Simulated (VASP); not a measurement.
Computed with SCAN meta-GGA, VASP's PBE PAW potentials (set 64) (plane waves; VASP).

VASP ran on this input.

File POSCAR:
```
FeRh
1
    2.9768047325    -0.0000000000    -0.0000000000
   -0.0000000000     2.9768047325     0.0000000000
    0.0000000000    -0.0000000000     2.9768047325
Rh Fe
1 1
Direct
  0.5000000000   0.5000000000   0.5000000000
  0.0000000000   0.0000000000   0.0000000000
```

KPOINTS_OPT:
```
k-points along high-symmetry lines
10
Line-mode
Reciprocal
  0.000000   0.000000   0.000000 ! GAMMA
  0.000000   0.500000   0.000000 ! X

  0.000000   0.500000   0.000000 ! X
  0.500000   0.500000   0.000000 ! M

  0.500000   0.500000   0.000000 ! M
  0.000000   0.000000   0.000000 ! GAMMA

  0.000000   0.000000   0.000000 ! GAMMA
  0.500000   0.500000   0.500000 ! R

  0.500000   0.500000   0.500000 ! R
  0.000000   0.500000   0.000000 ! X

  0.500000   0.500000   0.500000 ! R
  0.500000   0.500000   0.000000 ! M
```

### KPOINTS
```
K-points
0
Gamma
  14 14 14
0 0 0
```

### INCAR
```
! general
SYSTEM =FeRh
PREC   =Accurate
ENCUT  =400
LREAL  =F
LASPH  =T

! electronic loop
EDIFF  =1E-7
NELM   =100
ALGO   =Normal
LMAXMIX=4
LMIXTAU=T

! smearing
ISMEAR =-5

! functional
METAGGA=SCAN

! spin
ISPIN  =2
MAGMOM =1.1 3.4

! ions
ISIF   =2

! output
LWAVE  =F
LCHARG =F
LORBIT =11
NEDOS  =601
```

POTCAR, in this order: Rh_pv Fe (PBE.64 set). Program: vasp_std.

What VASP printed:

### OUTCAR
```
 ion  position               nearest neighbor table
   1  0.500  0.500  0.500-   2 2.58   2 2.58   2 2.58   2 2.58   2 2.58   2 2.58   2 2.58   2 2.58
  LATTYP: Found a simple cubic cell.
 ALAT       =     2.9768047325
 Subroutine PRICEL returns:
 Original cell was already a primitive cell.
 Subroutine GETGRP returns: Found 48 space group operations
The static configuration has the point symmetry O_h .
The dynamic configuration has the point symmetry O_h .
The overall configuration has the point symmetry O_h .
 Subroutine INISYM returns: Found 48 space group operations
 Subroutine IBZKPT returns following result:
 Found    120 irreducible k-points:

 Following reciprocal coordinates:
            Coordinates               Weight
  0.000000  0.000000  0.000000      1.000000
  0.071429  0.000000  0.000000      6.000000
  0.142857  0.000000  0.000000      6.000000
  0.214286  0.000000  0.000000      6.000000
  0.285714  0.000000  0.000000      6.000000
  0.357143  0.000000  0.000000      6.000000
  0.428571  0.000000  0.000000      6.000000
  0.500000  0.000000  0.000000      3.000000
  0.071429  0.071429  0.000000     12.000000
  0.142857  0.071429  0.000000     24.000000
  0.214286  0.071429  0.000000     24.000000
  0.285714  0.071429  0.000000     24.000000
  0.357143  0.071429  0.000000     24.000000
  0.428571  0.071429  0.000000     24.000000
  0.500000  0.071429  0.000000     12.000000
  0.142857  0.142857  0.000000     12.000000
  0.214286  0.142857  0.000000     24.000000
  0.285714  0.142857  0.000000     24.000000
  0.357143  0.142857  0.000000     24.000000
  0.428571  0.142857  0.000000     24.000000
  0.500000  0.142857  0.000000     12.000000
  0.214286  0.214286  0.000000     12.000000
  0.285714  0.214286  0.000000     24.000000
  0.357143  0.214286  0.000000     24.000000
  0.428571  0.214286  0.000000     24.000000
  0.500000  0.214286  0.000000     12.000000
  0.285714  0.285714  0.000000     12.000000
  0.357143  0.285714  0.000000     24.000000
  0.428571  0.285714  0.000000     24.000000
  0.500000  0.285714  0.000000     12.000000
  0.357143  0.357143  0.000000     12.000000
  0.428571  0.357143  0.000000     24.000000
  0.500000  0.357143  0.000000     12.000000
  0.428571  0.428571  0.000000     12.000000
  0.500000  0.428571  0.000000     12.000000
  0.500000  0.500000  0.000000      3.000000
  0.071429  0.071429  0.071429      8.000000
  0.142857  0.071429  0.071429     24.000000
  0.214286  0.071429  0.071429     24.000000
  0.285714  0.071429  0.071429     24.000000
   k-points           NKPTS =    120   k-points in BZ     NKDIM =    120   number of bands    NBANDS=     17
   number of dos      NEDOS =    601   number of ions     NIONS =      2
   total plane-waves  NPLWV =   8000
   dimension x,y,z NGX =    20 NGY =   20 NGZ =   20
   dimension x,y,z NGXF=    40 NGYF=   40 NGZF=   40
   ions per type =               1   1
   PREC   = accura    normal or accurate (medium, high low for compatibility)
   ISTART =      0    job   : 0-new  1-cont  2-samecut
   ICHARG =      2    charge: 1-file 2-atom 10-const
   ISPIN  =      2    spin polarized calculation?
   LNONCOLLINEAR =      F non collinear calculations
   LSORBIT =      F    spin-orbit coupling
   INIWAV =      1    electr: 0-lowe 1-rand  2-diag
   ENCUT  =  400.0 eV  29.40 Ry    5.42 a.u.   4.85  4.85  4.85*2*pi/ulx,y,z
   NELM   =    100;   NELMIN=  2; NELMDL= -5     # of ELM steps
   EDIFF  = 0.1E-06   stopping-criterion for ELM
   LREAL  =      F    real-space projection
   NLSPLINE    = F    spline interpolate recip. space projectors
   LMAXMIX     =    4 max onsite mixed and CHGCAR
...
```

OSZICAR:
```
       N       E                     dE             d eps       ncg     rms          rms(c)
DAV:   1     0.117098046408E+03    0.11710E+03   -0.12072E+04  9040   0.139E+03
DAV:   2    -0.551638451239E+02   -0.17226E+03   -0.16662E+03  8412   0.362E+02
DAV:   3    -0.594555383721E+02   -0.42917E+01   -0.42437E+01  9042   0.691E+01
DAV:   4    -0.595196067342E+02   -0.64068E-01   -0.63994E-01  9590   0.789E+00
DAV:   5    -0.595216066701E+02   -0.19999E-02   -0.20001E-02  9985   0.148E+00    0.206E+01
DAV:   6    -0.607972962246E+02   -0.12757E+01   -0.76497E+01  9766   0.140E+02    0.463E+01
DAV:   7    -0.523897266137E+02    0.84076E+01   -0.43594E+01 10060   0.937E+01    0.101E+01
DAV:   8    -0.523368574456E+02    0.52869E-01   -0.15101E+00 10059   0.162E+01    0.428E+00
DAV:   9    -0.523634894554E+02   -0.26632E-01   -0.34896E-01  9587   0.728E+00    0.227E+00
DAV:  10    -0.523689020405E+02   -0.54126E-02   -0.13455E-01 10322   0.532E+00    0.931E-01
DAV:  11    -0.523748181056E+02   -0.59161E-02   -0.60813E-02  8836   0.230E+00    0.604E-01
DAV:  12    -0.523721847816E+02    0.26333E-02   -0.28366E-02  8856   0.208E+00    0.266E-01
DAV:  13    -0.523729630879E+02   -0.77831E-03   -0.15072E-02  9130   0.162E+00    0.170E-01
DAV:  14    -0.523721292637E+02    0.83382E-03   -0.78196E-03  8405   0.702E-01    0.120E-01
DAV:  15    -0.523718659483E+02    0.26332E-03   -0.33474E-03  8905   0.592E-01    0.378E-02
DAV:  16    -0.523719871315E+02   -0.12118E-03   -0.17841E-03  8235   0.346E-01    0.300E-02
DAV:  17    -0.523718705727E+02    0.11656E-03   -0.10690E-03  8862   0.282E-01    0.183E-02
DAV:  18    -0.523717983033E+02    0.72269E-04   -0.16264E-04  9732   0.110E-01    0.848E-03
DAV:  19    -0.523717843221E+02    0.13981E-04   -0.48338E-05  8387   0.584E-02    0.306E-03
DAV:  20    -0.523717718931E+02    0.12429E-04   -0.46286E-05  8195   0.549E-02    0.126E-03
DAV:  21    -0.523717714935E+02    0.39957E-06   -0.62558E-06  7844   0.198E-02    0.911E-04
DAV:  22    -0.523717711661E+02    0.32741E-06   -0.10229E-06  6226   0.923E-03    0.716E-04
DAV:  23    -0.523717712745E+02   -0.10838E-06   -0.16226E-07  6260   0.353E-03    0.443E-04
DAV:  24    -0.523717717190E+02   -0.44452E-06   -0.32642E-08  4750   0.163E-03    0.154E-04
DAV:  25    -0.523717718367E+02   -0.11767E-06   -0.39518E-09  4159   0.707E-04    0.168E-04
DAV:  26    -0.523717718165E+02    0.20109E-07   -0.41706E-10  4145   0.339E-04
   1 F= -.52371772E+02 E0= -.52371772E+02  d E =0.000000E+00  mag=     4.3834
       N       E                     dE             ncg
```

**OUTCAR**
```
------------------------ aborting loop because EDIFF is reached ----------------------------------------
  FORCE on cell =-STRESS in cart. coord.  units (eV):
  Direction    XX          YY          ZZ          XY          YZ          ZX
  --------------------------------------------------------------------------------------
  Total        0.0233042      0.0233042      0.0233042     -0.0000000      0.0000000     -0.0000000
  in kB        1.4154461      1.4154461      1.4154461     -0.0000000      0.0000000     -0.0000000
  external PRESSURE =       1.4154461 kB  Pullay stress =       0.0000000 kB
  volume of cell :       26.38
      direct lattice vectors                 reciprocal lattice vectors
     2.976804733  0.000000000  0.000000000     0.335930667  0.000000000  0.000000000
     0.000000000  2.976804733  0.000000000     0.000000000  0.335930667  0.000000000
     0.000000000  0.000000000  2.976804733     0.000000000  0.000000000  0.335930667
 POSITION                                       TOTAL-FORCE (eV/Angst)
 -----------------------------------------------------------------------------------
      1.48840      1.48840      1.48840         0.000000      0.000000      0.000000
      0.00000      0.00000      0.00000         0.000000      0.000000      0.000000
 -----------------------------------------------------------------------------------
    total drift:                               -0.000000      0.000000      0.000000
  FREE ENERGIE OF THE ION-ELECTRON SYSTEM (eV)
  ---------------------------------------------------
  free  energy   TOTEN  =       -52.3717718165 eV

  energy  without entropy=      -52.3717718165  energy(sigma->0) =      -52.37177182

 total charge

# of ion       s       p       d       tot
------------------------------------------
    1        0.427   6.311   7.154  13.891
    2        0.486   0.535   5.996   7.018
--------------------------------------------------
tot          0.913   6.846  13.150  20.909

 magnetization (x)

# of ion       s       p       d       tot
------------------------------------------
    1       -0.009  -0.042   1.118   1.066
    2        0.027  -0.022   3.370   3.375
--------------------------------------------------
tot          0.017  -0.064   4.488   4.441
```
(Selected blocks of OUTCAR.)

For a metal the tetrahedron method with Blöchl corrections gives inexact stress and forces.

The structure comes from a measured FeRh entry (Pm-3m) of the Crystallography Open Database, whose conditions weren't checked. It was relaxed first. The run is ferromagnetic. FeRh is antiferromagnetic at low temperature and turns ferromagnetic on warming; the antiferromagnetic order needs a larger cell than this one with a single Fe atom.
